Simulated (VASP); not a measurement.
Method: PBEsol GGA, VASP's PBE PAW potentials (set 64) (plane waves; VASP).

The input files of a VASP run:

KPOINTS:
```
Automatic mesh
0
Gamma
3 3 3
0 0 0
```

INCAR:
```
ALGO = Normal
EDIFF = 1E-6
ENCUT = 300
GGA = PS
ISIF = 2
ISMEAR = 0
LASPH = .True.
LCHARG = .False.
LMAXMIX = 4
LREAL = .False.
LWAVE = .False.
NELM = 100
PREC = Accurate
SIGMA = 0.01
SYSTEM = Cd(GaSe2)2
```

**POSCAR**
```
Cd(GaSe2)2
1
   -2.7993240000     2.7993240000     5.2325710000
    2.7993240000    -2.7993240000     5.2325710000
    2.7993240000     2.7993240000    -5.2325710000
Cd Ga Se
1 2 4
Direct
  0.0000000000   0.0000000000   0.0000000000
  0.2500000000   0.7500000000   0.5000000000
  0.5000000000   0.5000000000   0.0000000000
  0.8651200000   0.4004300000   0.9896700000
  0.5995700000   0.5892400000   0.4646900000
  0.4107600000   0.8754500000   0.0103300000
  0.1245500000   0.1348800000   0.5353100000
```

POTCAR, in this order: Cd Ga_d Se (PBE.64 set). Program: vasp_std.

The resulting files:

### OSZICAR
```
       N       E                     dE             d eps       ncg     rms          rms(c)
DAV:   1     0.469217976026E+03    0.46922E+03   -0.21033E+04   454   0.145E+03
DAV:   2     0.326324972336E+02   -0.43659E+03   -0.42170E+03   512   0.417E+02
DAV:   3    -0.254837993582E+02   -0.58116E+02   -0.56178E+02   526   0.131E+02
DAV:   4    -0.280220297527E+02   -0.25382E+01   -0.25257E+01   560   0.297E+01
DAV:   5    -0.280752944132E+02   -0.53265E-01   -0.53185E-01   518   0.401E+00    0.100E+01
DAV:   6    -0.271525085002E+02    0.92279E+00   -0.17109E+00   614   0.231E+01    0.758E+00
DAV:   7    -0.270614788584E+02    0.91030E-01   -0.11722E+00   544   0.684E+00    0.280E+00
DAV:   8    -0.270587735685E+02    0.27053E-02   -0.24897E-01   521   0.593E+00    0.834E-01
DAV:   9    -0.270559206311E+02    0.28529E-02   -0.20796E-02   568   0.222E+00    0.251E-01
DAV:  10    -0.270562848171E+02   -0.36419E-03   -0.45754E-03   534   0.482E-01    0.841E-02
DAV:  11    -0.270562451701E+02    0.39647E-04   -0.79613E-04   555   0.415E-01    0.450E-02
DAV:  12    -0.270562835652E+02   -0.38395E-04   -0.18922E-04   543   0.209E-01    0.220E-02
DAV:  13    -0.270562780145E+02    0.55508E-05   -0.41576E-05   526   0.105E-01    0.132E-02
DAV:  14    -0.270562765190E+02    0.14954E-05   -0.15328E-05   555   0.489E-02    0.747E-03
DAV:  15    -0.270562766791E+02   -0.16011E-06   -0.30528E-06   424   0.157E-02
   1 F= -.27056277E+02 E0= -.27056277E+02  d E =-.283330E-26
```

### OUTCAR
```
------------------------ aborting loop because EDIFF is reached ----------------------------------------
  FORCE on cell =-STRESS in cart. coord.  units (eV):
  Direction    XX          YY          ZZ          XY          YZ          ZX
  --------------------------------------------------------------------------------------
  Total        7.2126803      7.2126803      6.7096273      0.0000010     -0.0000000      0.0000000
  in kB       70.4572695     70.4572695     65.5431822      0.0000102     -0.0000000      0.0000000
  external PRESSURE =      68.8192404 kB  Pullay stress =       0.0000000 kB
  volume of cell :      164.01
      direct lattice vectors                 reciprocal lattice vectors
    -2.799324000  2.799324000  5.232571000     0.000000000  0.178614551  0.095555321
     2.799324000 -2.799324000  5.232571000     0.178614551  0.000000000  0.095555321
     2.799324000  2.799324000 -5.232571000     0.178614551  0.178614551  0.000000000
  FREE ENERGIE OF THE ION-ELECTRON SYSTEM (eV)
  ---------------------------------------------------
  free  energy   TOTEN  =       -27.0562766791 eV

  energy  without entropy=      -27.0562766791  energy(sigma->0) =      -27.05627668
```
(Selected blocks of OUTCAR.)

**OUTCAR**
```
 val. band max:        2.6282572611   @ k =   0.0000   0.0000   0.0000

 cond. band min:       4.3523225879   @ k =   0.0000   0.0000   0.0000


 Fermi energy:         2.7012964683

 k-point     1 :       0.0000    0.0000    0.0000
  band No.  band energies     occupation
      1     -12.0476      2.00000
      2     -12.0325      2.00000
      3     -12.0325      2.00000
      4     -11.8189      2.00000
      5     -11.8000      2.00000
      6     -11.8000      2.00000
      7     -11.7679      2.00000
      8     -11.7494      2.00000
      9     -11.7190      2.00000
     10     -11.7165      2.00000
     11     -11.2210      2.00000
     12      -9.3338      2.00000
     13      -9.3338      2.00000
     14      -9.2195      2.00000
     15      -5.2651      2.00000
     16      -5.1673      2.00000
     17      -5.1131      2.00000
     18      -5.1085      2.00000
     19      -5.1085      2.00000
     20      -4.2988      2.00000
     21      -2.5622      2.00000
     22      -1.1796      2.00000
     23      -1.0149      2.00000
     24      -1.0149      2.00000
     25      -0.7732      2.00000
     26      -0.0075      2.00000
     27       0.6498      2.00000
     28       0.6498      2.00000
     29       2.4650      2.00000
     30       2.6283      2.00000
     31       2.6283      2.00000
     32       4.3523      0.00000
     33       5.4683      0.00000
     34       5.7594      0.00000
     35       7.9434      0.00000
     36       7.9434      0.00000
     37       8.0562      0.00000

 k-point     2 :       0.3333    0.0000    0.0000
  band No.  band energies     occupation
      1     -12.0618      2.00000
      2     -12.0428      2.00000
      3     -12.0025      2.00000
      4     -11.8860      2.00000
      5     -11.8135      2.00000
      6     -11.7960      2.00000
      7     -11.7523      2.00000
      8     -11.7379      2.00000
      9     -11.7218      2.00000
     10     -11.7166      2.00000
     11     -10.8164      2.00000
...
```

At this cut-off the stress carries a Pulay error, which pulls relaxed volumes low.

The structure comes from a computed database's CdGa2Se4 entry (I-4); how it stands against other phases isn't given here. The cell was not relaxed at this level, and its volume differs by -5.9 % from the start's. The k-mesh is coarse (spacing up to 0.53 per Å, 2π included), so the numbers may not be converged in it.
